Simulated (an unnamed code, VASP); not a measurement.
# GeCl2 (CdI2 type (invented)): VASP beside the unnamed code

One calculation is typed for both programs; each brings its own data sets. How far apart do they land? The cell is generated by rule, not measured, and may not be a known phase. The cell is taken from a series of runs on this material, whose earlier steps may have relaxed, scaled, displaced or heated it; both programs get it as it stands.

Main program and level: unnamed code; plane waves, with VASP 6.6.1 beside it; PBEsol.

**1. Set-up**

The structure is trigonal, space group P-3m1 (No. 164). The conventional cell has a = 3.851 Å, b = 3.851 Å, c = 6.237 Å, α = 90.00°, β = 90.00°, γ = 120.00°. Nearest to Ge lie 6 Cl at 2.66 Å. Cl has 3 Ge at 2.66 Å nearest. Farther neighbours and most contacts between anions are not listed.

Structure file:

```cif
data_structure
_symmetry_space_group_name_H-M 'P-3m1'
_symmetry_Int_Tables_number 164
_cell_length_a 3.8514
_cell_length_b 3.8514
_cell_length_c 6.2366
_cell_angle_alpha 90.000
_cell_angle_beta 90.000
_cell_angle_gamma 120.000
_cell_volume 80.11
loop_
_atom_site_label
_atom_site_type_symbol
_atom_site_symmetry_multiplicity
_atom_site_Wyckoff_symbol
_atom_site_fract_x
_atom_site_fract_y
_atom_site_fract_z
_atom_site_occupancy
Ge1 Ge 1 a 0.00000 0.00000 0.00000 1
Cl1 Cl 2 d 0.33333 0.66667 0.23529 1
```

**2. VASP: zone-centre phonons, PBEsol**

Second derivatives magnify differences that forces hide, and they need a tight electronic threshold.

Lines of VASP's logs that name or quote its potential files are left out.

Input file INCAR:

```
SYSTEM = GeCl2
PREC = Accurate
ENCUT = 500
EDIFF = 1E-08
NELM = 120
ISMEAR = 0
SIGMA = 0.01
LREAL = .FALSE.
ALGO = Normal
GGA = PS
NBANDS = 20
LORBIT = 11
LWAVE = .FALSE.
LCHARG = .FALSE.
ISIF = 2
IBRION = 8
LEPSILON = .TRUE.
LASPH = .TRUE.
GGA_COMPAT = .FALSE.
EFERMI = MIDGAP
KPAR = 2
```

Input file POSCAR:

```
GeCl2
1.0
    3.8513536758      0.0000000000      0.0000000000
   -1.9256768379      3.3353701222      0.0000000000
    0.0000000000      0.0000000000      6.2366327780
Ge Cl
1 2
Direct
    0.0000000000      0.0000000000      0.0000000000
    0.3333333333      0.6666666667      0.2352862380
    0.6666666667      0.3333333333      0.7647137620
```

Input file KPOINTS:

```
Automatic mesh
0
Gamma
9 9 4
0 0 0
```

PAW data sets: Ge_d and Cl (PBE family, release 64).

Run with:

```
$ mpirun -np 2 vasp_std
```

Numbers of over 12 decimals in the logs are rounded to 6 here.

The program printed:

```text
[banner, memory and clock lines left out]
running    2 mpi-ranks, on    1 nodes
 distrk:  each k-point on    1 cores,    2 groups
 distr:  one band on    1 cores,    1 groups

 POSCAR found type information on POSCAR GeCl
 POSCAR found :  2 types and       3 ions
|                                                                             |
|               ----> ADVICE to this user running VASP <----                  |
|                                                                             |
|     You enforced a specific xc type in the INCAR file but a different       |
|     [... a line on the potential file left out ...]
|     I HOPE YOU KNOW WHAT YOU ARE DOING!                                     |
|                                                                             |

 LDA part: xc-table for (Slater+PW92), standard interpolation
 POSCAR, INCAR and KPOINTS ok, starting setup
 FFT: planning ... GRIDC
 FFT: planning ... GRID_SOFT
 FFT: planning ... GRID
 WAVECAR not read
 entering main loop
       N       E                     dE             d eps       ncg     rms          rms(c)
DAV:   1     0.239040532185E+03    0.23904E+03   -0.13429E+04  2088   0.232E+03
DAV:   2     0.218040083475E+02   -0.21724E+03   -0.20726E+03  2012   0.588E+02
DAV:   3    -0.101237054709E+02   -0.31928E+02   -0.31617E+02  2076   0.138E+02
DAV:   4    -0.114268963039E+02   -0.13032E+01   -0.13015E+01  2036   0.321E+01
DAV:   5    -0.114656199709E+02   -0.38724E-01   -0.38718E-01  2256   0.573E+00    0.604E+00
DAV:   6    -0.111790355705E+02    0.28658E+00   -0.84078E-01  2324   0.634E+00    0.366E+00
DAV:   7    -0.111768390319E+02    0.21965E-02   -0.15056E-01  2228   0.204E+00    0.156E+00
DAV:   8    -0.111783591057E+02   -0.15201E-02   -0.21300E-02  2276   0.147E+00    0.115E-01
DAV:   9    -0.111781038438E+02    0.25526E-03   -0.27921E-03  2472   0.475E-01    0.891E-02
DAV:  10    -0.111782217800E+02   -0.11794E-03   -0.24722E-04  1932   0.104E-01    0.426E-02
DAV:  11    -0.111782500372E+02   -0.28257E-04   -0.32787E-05  1932   0.425E-02    0.977E-03
DAV:  12    -0.111782517505E+02   -0.17132E-05   -0.52646E-06  2128   0.129E-02    0.605E-03
DAV:  13    -0.111782521184E+02   -0.36794E-06   -0.82187E-07  1928   0.710E-03    0.228E-03
DAV:  14    -0.111782520784E+02    0.40034E-07   -0.14985E-07  1952   0.255E-03    0.738E-04
DAV:  15    -0.111782520411E+02    0.37248E-07   -0.18315E-08  1548   0.822E-04    0.495E-04
DAV:  16    -0.111782520407E+02    0.37289E-09   -0.16611E-09  1296   0.346E-04
   1 F= -.11178252E+02 E0= -.11178252E+02  d E =0.000000E+00
 Linear response reoptimize wavefunctions to high precision
DAV:   1    -0.111782520478E+02   -0.70286E-08   -0.66646E-10  1204   0.216E-04
DAV:   2    -0.111782520477E+02    0.30013E-10   -0.10167E-10  1020   0.107E-04
 Linear response G [H, r] |phi>, progress :
  Direction:   1
       N       E                     dE             d eps       ncg     rms
RMM:   1    -0.488559362360E+02   -0.48856E+02    0.11874E+03  2064   0.572E+02
RMM:   2    -0.774089113175E+02   -0.28553E+02   -0.62797E+01  3628   0.412E+01
RMM:   3    -0.781582084125E+02   -0.74930E+00   -0.23732E+00  3888   0.955E+00
RMM:   4    -0.781837966333E+02   -0.25588E-01   -0.16035E-01  3878   0.213E+00
RMM:   5    -0.781852908182E+02   -0.14942E-02   -0.15341E-02  3974   0.583E-01
RMM:   6    -0.781853676804E+02   -0.76862E-04   -0.14566E-03  3981   0.166E-01
RMM:   7    -0.781854079284E+02   -0.40248E-04   -0.61566E-04  4063   0.517E-02
RMM:   8    -0.781854019137E+02    0.60147E-05    0.21849E-04  4061   0.204E-02
RMM:   9    -0.781853916992E+02    0.10215E-04    0.35829E-05  4048   0.121E-02
RMM:  10    -0.781854038226E+02   -0.12123E-04   -0.17988E-04  3972   0.946E-03
RMM:  11    -0.781853893050E+02    0.14518E-04   -0.58416E-05  3782   0.871E-03
RMM:  12    -0.781853985975E+02   -0.92925E-05   -0.14006E-04  3630   0.846E-03
RMM:  13    -0.781853705080E+02    0.28090E-04    0.25107E-04  3503   0.841E-03
RMM:  14    -0.781854063667E+02   -0.35859E-04   -0.32458E-04  3374   0.840E-03
 Linear response G [H, r] |phi>, progress :
  Direction:   2
       N       E                     dE             d eps       ncg     rms
RMM:   1    -0.479972866182E+02   -0.47997E+02    0.12027E+03  2059   0.575E+02
RMM:   2    -0.767683900826E+02   -0.28771E+02   -0.64147E+01  3623   0.412E+01
RMM:   3    -0.773931248870E+02   -0.62473E+00   -0.25141E+00  3881   0.970E+00
RMM:   4    -0.774024466757E+02   -0.93218E-02   -0.18710E-01  3858   0.227E+00
RMM:   5    -0.774025092884E+02   -0.62613E-04   -0.16030E-02  3967   0.609E-01
RMM:   6    -0.774024659182E+02    0.43370E-04   -0.14051E-03  3967   0.175E-01
RMM:   7    -0.774024736640E+02   -0.77457E-05   -0.16812E-04  4030   0.552E-02
RMM:   8    -0.774024735819E+02    0.82057E-07   -0.10152E-05  4043   0.195E-02
[...]
RMM:   6    -0.101757181050E+01   -0.11168E-02   -0.89280E-04  8229   0.138E-01    0.264E-02
RMM:   7    -0.101873382576E+01   -0.11620E-02   -0.11092E-04  8427   0.500E-02    0.106E-02
RMM:   8    -0.101869906081E+01    0.34765E-04    0.30369E-06  8108   0.147E-02    0.327E-03
RMM:   9    -0.101881246756E+01   -0.11341E-03   -0.26234E-06  8400   0.681E-03    0.877E-04
RMM:  10    -0.101882362856E+01   -0.11161E-04    0.20041E-06  8409   0.173E-03    0.303E-04
[...]
RMM:   8    -0.193118968863E+00   -0.15209E-05   -0.40268E-08  8563   0.296E-03    0.163E-04
RMM:   9    -0.193121058279E+00   -0.20894E-05   -0.45370E-07  8418   0.164E-03    0.355E-05
RMM:  10    -0.193120953135E+00    0.10514E-06   -0.26513E-07  8414   0.981E-04    0.738E-05
RMM:  11    -0.193121306067E+00   -0.35293E-06   -0.16872E-07  8539   0.600E-04    0.473E-05
RMM:  12    -0.193121640102E+00   -0.33403E-06   -0.18573E-07  8477   0.399E-04    0.206E-05
RMM:  13    -0.193121911589E+00   -0.27149E-06   -0.93655E-08  8587   0.268E-04    0.860E-06
RMM:  14    -0.193121726516E+00    0.18507E-06   -0.70587E-08  8064   0.190E-04    0.194E-05
RMM:  15    -0.193121749765E+00   -0.23249E-07   -0.47622E-08  8525   0.128E-04    0.206E-05
RMM:  16    -0.193121738789E+00    0.10976E-07   -0.38806E-08  8028   0.928E-05    0.251E-05
RMM:  17    -0.193121873504E+00   -0.13472E-06   -0.23861E-08  8705   0.756E-05    0.986E-06
RMM:  18    -0.193121922228E+00   -0.48724E-07   -0.18666E-08  9016   0.555E-05    0.512E-06
RMM:  19    -0.193121980042E+00   -0.57814E-07   -0.12846E-08  8985   0.435E-05    0.181E-06
RMM:  20    -0.193121997652E+00   -0.17610E-07   -0.69733E-09  8418   0.329E-05    0.317E-06
RMM:  21    -0.193122000508E+00   -0.28558E-08   -0.65714E-09  6589   0.260E-05    0.261E-06
 first order change of Fermi-energy   0.99631E-05
 force on displaced ion       1 direction 1 :  -0.215   0.000   0.000
 Born effective charge ion    1 direction 1 :   4.255   0.000   0.000
 Linear response progress:
  Degree of freedom:   2/  4
       N       E                     dE             d eps       ncg     rms          rms(c)
RMM:   1    -0.199285615404E+00   -0.19929E+00    0.35875E+00  2024   0.383E+01
RMM:   2    -0.203701745861E+00   -0.44161E-02   -0.98761E-03  3259   0.685E-01    0.161E-01
RMM:   3    -0.202902907630E+00    0.79884E-03   -0.10008E-03  3521   0.217E-01    0.129E-01
RMM:   4    -0.202736778774E+00    0.16613E-03   -0.14037E-04  3511   0.781E-02    0.730E-02
RMM:   5    -0.202673844106E+00    0.62935E-04   -0.78414E-05  3492   0.496E-02    0.128E-02
RMM:   6    -0.202727984048E+00   -0.54140E-04   -0.40790E-06  3626   0.152E-02    0.412E-03
RMM:   7    -0.202748174499E+00   -0.20190E-04   -0.21868E-06  3494   0.673E-03    0.875E-04
RMM:   8    -0.202745697602E+00    0.24769E-05   -0.51370E-07  3640   0.305E-03    0.211E-04
RMM:   9    -0.202747938195E+00   -0.22406E-05    0.12973E-08  3685   0.123E-03    0.114E-04
RMM:  10    -0.202748982019E+00   -0.10438E-05   -0.25036E-07  3686   0.493E-04    0.251E-05
RMM:  11    -0.202749006197E+00   -0.24178E-07   -0.18849E-07  3744   0.189E-04    0.210E-05
RMM:  12    -0.202749021330E+00   -0.15133E-07   -0.79250E-08  3833   0.891E-05    0.158E-05
RMM:  13    -0.202749162485E+00   -0.14115E-06   -0.11098E-07  3735   0.535E-05    0.772E-06
RMM:  14    -0.202749106330E+00    0.56155E-07   -0.99862E-08  3552   0.333E-05    0.171E-06
RMM:  15    -0.202749101677E+00    0.46526E-08   -0.83757E-08  3793   0.217E-05    0.851E-07
 first order change of Fermi-energy   0.45039E-04
 force on displaced ion       1 direction 3 :   0.000  -0.000  -7.544
 Born effective charge ion    1 direction 3 :   0.000   0.000   1.371
 Linear response progress:
  Degree of freedom:   3/  4
       N       E                     dE             d eps       ncg     rms          rms(c)
RMM:   1    -0.190065064378E+00   -0.19007E+00    0.16559E-02 15014   0.225E+00
RMM:   2    -0.189384027662E+00    0.68104E-03   -0.93286E-03 12023   0.580E-01    0.828E-02
RMM:   3    -0.189820397946E+00   -0.43637E-03   -0.28097E-04 12667   0.113E-01    0.366E-02
RMM:   4    -0.190128226319E+00   -0.30783E-03   -0.27095E-05 12620   0.334E-02    0.912E-03
RMM:   5    -0.190177806426E+00   -0.49580E-04   -0.20522E-06 13253   0.994E-03    0.397E-03
RMM:   6    -0.190153537474E+00    0.24269E-04   -0.59186E-07 12661   0.394E-03    0.129E-03
RMM:   7    -0.190166844451E+00   -0.13307E-04    0.26004E-08 13072   0.136E-03    0.715E-04
RMM:   8    -0.190164665095E+00    0.21794E-05    0.29024E-07 13040   0.400E-04    0.106E-04
RMM:   9    -0.190163523692E+00    0.11414E-05   -0.17124E-08 13435   0.154E-04    0.230E-05
RMM:  10    -0.190163613228E+00   -0.89535E-07   -0.26614E-07 13401   0.507E-05    0.197E-05
RMM:  11    -0.190163821284E+00   -0.20806E-06   -0.24609E-09 13218   0.366E-05    0.512E-06
RMM:  12    -0.190163781955E+00    0.39329E-07    0.23758E-08 13708   0.234E-05    0.181E-06
RMM:  13    -0.190163795780E+00   -0.13825E-07   -0.28400E-08 12122   0.200E-05    0.247E-07
RMM:  14    -0.190163800139E+00   -0.43589E-08    0.60753E-09  9676   0.190E-05    0.148E-07
 first order change of Fermi-energy  -0.12973E-04
 force on displaced ion       2 direction 1 :  -1.732   0.000   0.000
 Born effective charge ion    2 direction 1 :  -2.128   0.000   0.000
 Linear response progress:
  Degree of freedom:   4/  4
       N       E                     dE             d eps       ncg     rms          rms(c)
RMM:   1    -0.214182505402E+00   -0.21418E+00    0.64049E-03  3927   0.226E+00
RMM:   2    -0.213011057985E+00    0.11714E-02   -0.93348E-03  3154   0.561E-01    0.137E-01
RMM:   3    -0.213106917008E+00   -0.95859E-04   -0.40859E-04  3200   0.132E-01    0.737E-02
RMM:   4    -0.213191880407E+00   -0.84963E-04   -0.22700E-05  3454   0.317E-02    0.332E-02
RMM:   5    -0.213239454662E+00   -0.47574E-04   -0.80094E-06  3318   0.199E-02    0.774E-03
RMM:   6    -0.213209980743E+00    0.29474E-04   -0.74826E-07  3448   0.593E-03    0.296E-03
RMM:   7    -0.213204862843E+00    0.51179E-05   -0.13810E-07  3416   0.211E-03    0.770E-04
RMM:   8    -0.213208547030E+00   -0.36842E-05    0.21533E-08  3424   0.114E-03    0.291E-04
RMM:   9    -0.213209122197E+00   -0.57517E-06   -0.85469E-10  3349   0.503E-04    0.926E-05
RMM:  10    -0.213208397390E+00    0.72481E-06   -0.10868E-08  3477   0.201E-04    0.230E-05
RMM:  11    -0.213208563753E+00   -0.16636E-06   -0.12366E-07  3570   0.633E-05    0.903E-06
RMM:  12    -0.213208540067E+00    0.23686E-07   -0.21063E-08  3470   0.394E-05    0.306E-06
RMM:  13    -0.213208515231E+00    0.24836E-07   -0.31108E-08  3601   0.247E-05    0.158E-06
RMM:  14    -0.213208520172E+00   -0.49404E-08   -0.50349E-08  3404   0.204E-05    0.402E-07
 first order change of Fermi-energy  -0.53535E+00
 force on displaced ion       2 direction 3 :  -0.000   0.000  -4.431
 Born effective charge ion    2 direction 3 :   0.000   0.000  -0.685
 Born effective charges drift removed
 Linear response finished
```

(Part 1 of 2 ends here.)

[Lines on the potential files, build, host, timing and source positions are cut from VASP's logs without a mark.]

[Logs are printed without paths, hosts, clocks, repeated set-up lines and the standing remarks that a program may print on its own settings, such as how far it seeks lower states.]

[Hosts, paths, dates, database ids (printed as entryN), source tags and the programs' standing remarks are cut or masked in the printed files.]

[VASP runs that did not converge can be left out without a line of their own.]
